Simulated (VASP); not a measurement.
VASP runs on CaSe (space group Fm-3m) share one base input (PBE GGA, plane waves, VASP's PBE PAW potentials (set 64)) and change the settings named in each case.

**KPOINTS**
```
Automatic mesh
0
Gamma
6 6 6
0 0 0
```

### POSCAR
```
CaSe
1
    0.0000000000     3.0400410000     3.0400410000
    3.0400410000     0.0000000000     3.0400410000
    3.0400410000     3.0400410000     0.0000000000
Ca Se
1 1
Direct
  0.0000000000   0.0000000000   0.0000000000
  0.5000000000   0.5000000000   0.5000000000
```

**INCAR**
```
! general
SYSTEM =CaSe
PREC   =Accurate
ENCUT  =300   ! plane-wave cut-off (eV)
LREAL  =F   ! projection in real space or not
LASPH  =T   ! aspherical one-centre terms

! electronic loop
EDIFF  =1E-6   ! SCF stop (eV)
NELM   =100
ALGO   =Normal   ! blocked Davidson
LMAXMIX=4

! smearing
ISMEAR =0
SIGMA  =0.01

! functional
GGA    =PE

! ions
ISIF   =2   ! forces and stress, cell fixed

! output
LWAVE  =F
LCHARG =F
```

POTCAR, in this order: Ca_sv Se (PBE.64 set). Program: vasp_std.

```
change                                                                                                              E(σ→0) (eV/atom)  pressure (GPa)  gap on the mesh (eV)
------------------------------------------------------------------------------------------------------------------  ----------------  --------------  --------------------
base run                                                                                                                     -4.7342           -2.54                  2.20
GGA removed, POTCAR Ca_sv Se (LDA.64 set)                                                                                    -5.2180           -6.11                  2.04
GGA_COMPAT = .FALSE., LNONCOLLINEAR = .TRUE., LSORBIT = .TRUE., MAGMOM = 0.0 0.0 0.0 0.0 0.0 0.0, program vasp_ncl           -4.7445           -2.53                  2.07
KPOINTS 4×4×4 Γ-centred mesh                                                                                                 -4.7279           -2.46                  2.19
```
 Energies of different potentials or functionals have different zeros. At this cut-off the stress carries a Pulay error, which pulls relaxed volumes low.

The structure comes from a computed database's CaSe entry; how it stands against other phases isn't given here. The cell was not relaxed at this level, and it may have been scaled.
